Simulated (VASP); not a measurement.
Output of a VASP run:

OSZICAR:
```
       N       E                     dE             d eps       ncg     rms          rms(c)
DAV:   1     0.121494337085E+03    0.12149E+03   -0.56640E+03   300   0.706E+02
DAV:   2    -0.265446614264E+00   -0.12176E+03   -0.11726E+03   413   0.152E+02
DAV:   3    -0.132149322581E+02   -0.12949E+02   -0.12730E+02   384   0.577E+01
DAV:   4    -0.134902671307E+02   -0.27533E+00   -0.27515E+00   443   0.998E+00
DAV:   5    -0.134922984588E+02   -0.20313E-02   -0.20313E-02   435   0.889E-01    0.925E+00
DAV:   6    -0.132143451532E+02    0.27795E+00   -0.28346E+00   300   0.158E+01    0.614E+00
DAV:   7    -0.130519317707E+02    0.16241E+00   -0.91816E-01   321   0.986E+00    0.273E+00
DAV:   8    -0.130130699376E+02    0.38862E-01   -0.10444E-01   398   0.278E+00    0.845E-01
DAV:   9    -0.130100584390E+02    0.30115E-02   -0.26003E-02   384   0.145E+00    0.366E-01
DAV:  10    -0.130098638305E+02    0.19461E-03   -0.37654E-03   412   0.498E-01    0.964E-02
DAV:  11    -0.130098493619E+02    0.14469E-04   -0.95237E-05   419   0.622E-02    0.786E-02
DAV:  12    -0.130098354744E+02    0.13887E-04   -0.45230E-05   384   0.453E-02    0.283E-02
DAV:  13    -0.130098329773E+02    0.24971E-05   -0.53673E-05   384   0.389E-02    0.135E-02
DAV:  14    -0.130098552734E+02   -0.22296E-04   -0.68069E-06   356   0.136E-02    0.778E-03
DAV:  15    -0.130098819791E+02   -0.26706E-04   -0.13450E-05   328   0.178E-02    0.751E-03
DAV:  16    -0.130098916407E+02   -0.96616E-05   -0.32788E-06   321   0.748E-03    0.425E-03
DAV:  17    -0.130099175400E+02   -0.25899E-04   -0.25801E-06   284   0.101E-02    0.384E-03
DAV:  18    -0.130099333768E+02   -0.15837E-04   -0.38663E-07   290   0.282E-03    0.234E-03
DAV:  19    -0.130099399600E+02   -0.65833E-05   -0.21982E-07   297   0.323E-03    0.994E-04
DAV:  20    -0.130099425854E+02   -0.26254E-05   -0.15148E-07   283   0.239E-03    0.491E-04
DAV:  21    -0.130099428964E+02   -0.31102E-06   -0.18268E-08   304   0.843E-04
   1 F= -.13009943E+02 E0= -.12991165E+02  d E =-.375568E-01
```

File OUTCAR:
```
------------------------ aborting loop because EDIFF is reached ----------------------------------------
  FORCE on cell =-STRESS in cart. coord.  units (eV):
  Direction    XX          YY          ZZ          XY          YZ          ZX
  --------------------------------------------------------------------------------------
  Total       -3.8947107     -3.8947124     -6.0580694      0.0000006      0.0000000     -0.0000000
  in kB      -25.9102333    -25.9102445    -40.3023489      0.0000037      0.0000000     -0.0000000
  external PRESSURE =     -30.7076089 kB  Pullay stress =       0.0000000 kB
  volume of cell :      240.83
      direct lattice vectors                 reciprocal lattice vectors
     4.013565000  0.000000000  0.000000000     0.249155053  0.143849742  0.000000000
    -2.006783000  3.475850000  0.000000000     0.000000000  0.287699412  0.000000000
     0.000000000  0.000000000 17.263273000     0.000000000  0.000000000  0.057926443
  FREE ENERGIE OF THE ION-ELECTRON SYSTEM (eV)
  ---------------------------------------------------
  free  energy   TOTEN  =       -13.0099428964 eV

  energy  without entropy=      -12.9723861263  energy(sigma->0) =      -12.99116451
```
(Selected blocks of OUTCAR.)

**POSCAR**
```
Te2Pt
1
    4.0135650000     0.0000000000     0.0000000000
   -2.0067830000     3.4758500000     0.0000000000
    0.0000000000     0.0000000000    17.2632730000
Pt Te
1 2
Direct
  0.0000000000   0.0000000000   0.5000000000
  0.3333330000   0.6666670000   0.5945150000
  0.6666670000   0.3333330000   0.4054850000
```

Task: Reconstruct the remaining input files.

Result: This is not unique; one that fits is the input of the run itself, PBE GGA, plane waves, VASP's PBE PAW potentials (set 64).

**INCAR**
```
SYSTEM = Te2Pt
PREC = Accurate
ENCUT = 300
EDIFF = 1E-6
NELM = 100
ALGO = Normal
LREAL = .FALSE.
LASPH = .TRUE.
ISMEAR = -1
SIGMA = 0.1
GGA = PE
LMAXMIX = 6
LWAVE = .FALSE.
LCHARG = .FALSE.
ISIF = 2
```

### KPOINTS
```
Automatic mesh
0
Gamma
8 8 1
0 0 0
```

POTCAR, in this order: Pt Te (PBE.64 set). Program: vasp_std.

At this cut-off the stress carries a Pulay error, which pulls relaxed volumes low. The cell holds a wide vacuum, so values per volume refer to the whole cell.

The cell is a sheet with vacuum, built from a generated structure.
